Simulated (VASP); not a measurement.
These are rev-vdW-DF2, VASP's PBE PAW potentials (set 64) (plane waves; VASP 6.6.1) values and carry that method's errors.

The input files of a VASP run:

**POSCAR**
```
EuS
1.0
  0.0000000000   2.9122166268   2.9122166268
  2.9122166268   0.0000000000   2.9122166268
  2.9122166268   2.9122166268   0.0000000000
Eu S
1 1
Direct
  0.0000000000   0.0000000000   0.0000000000
  0.5000000000   0.5000000000   0.5000000000
```

**INCAR**
```
SYSTEM=EuS
PREC=Accurate; ENCUT=520; LREAL=.FALSE.
LASPH=.TRUE.
EDIFF=1E-7; NELM=100; ALGO=Normal
LMAXMIX=6
ISMEAR=-5
GGA=MK; LUSE_VDW=.TRUE.; AGGAC=0.0
PARAM1=0.1234568; PARAM2=0.7114; ZAB_VDW=-1.8867
ISIF=2
LWAVE=.FALSE.; LCHARG=.TRUE.; LORBIT=11
NEDOS=601
```

**KPOINTS**
```
Automatic mesh
0
Gamma
9 9 9
0 0 0
```

POTCAR, in this order: Eu_2 S (PBE.64 set). Program: vasp_std.

Output of the run:

File OSZICAR:
```
       N       E                     dE             d eps       ncg     rms          rms(c)
DAV:   1     0.792256100504E+02    0.79226E+02   -0.58509E+03   778   0.112E+03
DAV:   2    -0.106433491533E+01   -0.80290E+02   -0.76724E+02  1145   0.304E+02
DAV:   3    -0.752814865931E+01   -0.64638E+01   -0.63804E+01  1260   0.675E+01
DAV:   4    -0.763846111935E+01   -0.11031E+00   -0.11011E+00  1300   0.775E+00
DAV:   5    -0.763975730172E+01   -0.12962E-02   -0.12958E-02  1186   0.754E-01    0.144E+01
DAV:   6    -0.733650955229E+01    0.30325E+00   -0.92992E-01  1244   0.572E+00    0.101E+01
DAV:   7    -0.734570786889E+01   -0.91983E-02   -0.17255E-01  1329   0.278E+00    0.326E+00
DAV:   8    -0.734552787570E+01    0.17999E-03   -0.25192E-02  1219   0.108E+00    0.139E-01
DAV:   9    -0.734568467628E+01   -0.15680E-03   -0.75462E-04  1000   0.232E-01    0.100E-01
DAV:  10    -0.734585420447E+01   -0.16953E-03   -0.29086E-04  1133   0.123E-01    0.741E-02
DAV:  11    -0.734584483447E+01    0.93700E-05   -0.90772E-05  1252   0.609E-02    0.201E-02
DAV:  12    -0.734584542473E+01   -0.59026E-06   -0.25025E-06   970   0.144E-02    0.996E-03
DAV:  13    -0.734584543577E+01   -0.11033E-07   -0.46002E-07  1332   0.531E-03
   1 F= -.73458454E+01 E0= -.73458454E+01  d E =0.000000E+00
```

### OUTCAR
```
------------------------ aborting loop because EDIFF is reached ----------------------------------------
  FORCE on cell =-STRESS in cart. coord.  units (eV):
  Direction    XX          YY          ZZ          XY          YZ          ZX
  --------------------------------------------------------------------------------------
  Total       -0.0011357     -0.0011357     -0.0011357     -0.0000000      0.0000000     -0.0000000
  in kB       -0.0368371     -0.0368371     -0.0368371     -0.0000000      0.0000000     -0.0000000
  external PRESSURE =      -0.0368371 kB  Pullay stress =       0.0000000 kB
  volume of cell :       49.40
      direct lattice vectors                 reciprocal lattice vectors
     0.000000000  2.912216627  2.912216627    -0.171690524  0.171690524  0.171690524
     2.912216627  0.000000000  2.912216627     0.171690524 -0.171690524  0.171690524
     2.912216627  2.912216627  0.000000000     0.171690524  0.171690524 -0.171690524
  FREE ENERGIE OF THE ION-ELECTRON SYSTEM (eV)
  ---------------------------------------------------
  free  energy   TOTEN  =        -7.3458454358 eV

  energy  without entropy=       -7.3458454358  energy(sigma->0) =       -7.34584544

 total charge

# of ion       s       p       d       tot
------------------------------------------
    1        0.276   6.665   0.722   7.663
    2        1.321   2.470   0.000   3.791
--------------------------------------------------
tot          1.597   9.135   0.722  11.454
```
(Selected blocks of OUTCAR.)

File OUTCAR:
```
 val. band max:        2.0292439635   @ k =   0.0000   0.0000   0.0000

 cond. band min:       3.9474342485   @ k =   0.4444   0.4444   0.0000


 Fermi energy:         2.0725450233

 k-point     1 :       0.0000    0.0000    0.0000
  band No.  band energies     occupation
      1     -13.9345      2.00000
      2     -13.9345      2.00000
      3     -13.9345      2.00000
      4      -9.1006      2.00000
      5       2.0292      2.00000
      6       2.0292      2.00000
      7       2.0292      2.00000
      8       6.0251      0.00000
      9       6.0251      0.00000
     10       6.0251      0.00000
     11       6.0494      0.00000

 k-point     2 :       0.1111    0.0000    0.0000
  band No.  band energies     occupation
      1     -14.0135      2.00000
      2     -13.9387      2.00000
      3     -13.9387      2.00000
      4      -8.9630      2.00000
      5       1.5050      2.00000
      6       1.7947      2.00000
      7       1.7947      2.00000
      8       6.0349      0.00000
      9       6.2558      0.00000
     10       6.2558      0.00000
     11       6.6923      0.00000

 k-point     3 :       0.2222    0.0000    0.0000
  band No.  band energies     occupation
      1     -14.1991      2.00000
      2     -13.9492      2.00000
      3     -13.9492      2.00000
      4      -8.6205      2.00000
      5       0.5174      2.00000
      6       1.3136      2.00000
      7       1.3136      2.00000
      8       6.1898      0.00000
      9       6.8906      0.00000
     10       6.8906      0.00000
     11       8.0040      0.00000

 k-point     4 :       0.3333    0.0000    0.0000
  band No.  band energies     occupation
      1     -14.3903      2.00000
      2     -13.9610      2.00000
      3     -13.9610      2.00000
      4      -8.2325      2.00000
      5      -0.3575      2.00000
      6       0.8819      2.00000
      7       0.8819      2.00000
      8       6.6725      0.00000
      9       7.8487      0.00000
...
```

The 4f electrons are frozen in the core of the lanthanide potential, so 4f levels, which can set the real gap, and their magnetism are missing.

The compound is EuS in the rock salt structure. It was relaxed first, which changed the volume by -7 %.
